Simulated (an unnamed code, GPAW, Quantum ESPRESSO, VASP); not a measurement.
## Code comparison for ZrCl3 (P6_3/mcm, 8 atoms in the cell)

Self-consistent single point.

```xyz
8
Lattice="6.5358 0.0000 0.0000 -3.2679 5.6601 0.0000 0.0000 0.0000 6.0486" Properties=species:S:1:pos:R:3 pbc="T T T"
Zr     0.0000     0.0000     3.0243
Zr     0.0000     0.0000     0.0000
Cl     4.4828     0.0000     4.5365
Cl     2.0529     0.0000     1.5122
Cl     2.2414     3.8822     1.5122
Cl     1.0265     1.7779     4.5365
Cl    -2.2414     3.8822     4.5365
Cl    -1.0265     1.7779     1.5122
```

Shared settings, as the unnamed code writes them: kpoints.mp_grid.grid = 5 5 5; scf.occupations.method = gaussian; scf.occupations.width = 0.1 eV. Potentials and cutoffs stand in the table.

| code | model | pressure (GPa) | largest force (eV/Å) | gap on the mesh (eV) | cutoff |
|---|---|---|---|---|---|
| VASP | LDA (PZ)+U, VASP's LDA PAW potentials (set 64) | -0.11 | 0.169 | – | 300 eV |
| GPAW | LDA (Perdew-Wang 92)+U, GPAW PAW datasets LDA (gpaw-data 1.0.1) | -0.30 | 0.119 | 1.240 | 550 eV |
| Quantum ESPRESSO | LDA (PW92)+U, PseudoDojo standard norm-conserving (LDA) pseudopotentials | -0.02 | 0.079 | 1.257 | 70 Ry |
| unnamed code | LDA (PW92)+U, PAW files made with PBE | -0.13 | 0.052 | 1.253 | default |

Hubbard term: U Zr-4d 6 eV, on ortho-atomic projectors in Quantum ESPRESSO and the unnamed code, and on the programs' own PAW projectors in VASP and GPAW.

A dash marks a value that a program does not give, or that is left out as unsure.

No gap is tabulated for VASP: it is not read from that output, or partly filled or unconverged empty levels leave it unsure.

The gaps in the table are an artefact of the k-mesh, not band gaps of the crystal. Without spin polarisation this cell must be a metal: the 6_3 screw axis makes bands meet in pairs on the zone-boundary plane perpendicular to c, and the 66 electrons would fill an odd number of bands. The Γ-centred 5 5 5 mesh has no point on that plane, so it misses the place where filled and empty bands touch. The pressures and forces, too, hold for this mesh only.

Spin polarisation is off in all four runs. Zr(III) has one d electron, and no magnetic order was tried, so a magnetic state may lie lower at this U. The U value is a test value, and with U on an open shell several self-consistent states can exist.

The spread over the programs that give each value: pressure within 0.28 GPa; largest force within 0.117 eV/Å; gap on the mesh within 0.017 eV.

The unnamed code's pressure is given at a fixed set of plane waves, as the other plane-wave codes print theirs. The same LDA comes in different parametrisations, which differ slightly. The projectors on which U acts are not the same in all programs, which moves gaps, moments and pressures.

VASP's run is marked for a possible Pulay error in its stress at this cutoff; no cutoff test was made.

The starting cell comes from a database of computed structures (which also holds hypothetical and non-ambient phases and stackings), without a prior relaxation at this level.

Left out of this page: SIESTA (not drawn, or without a comparable value).

Keys are those of the unnamed code.
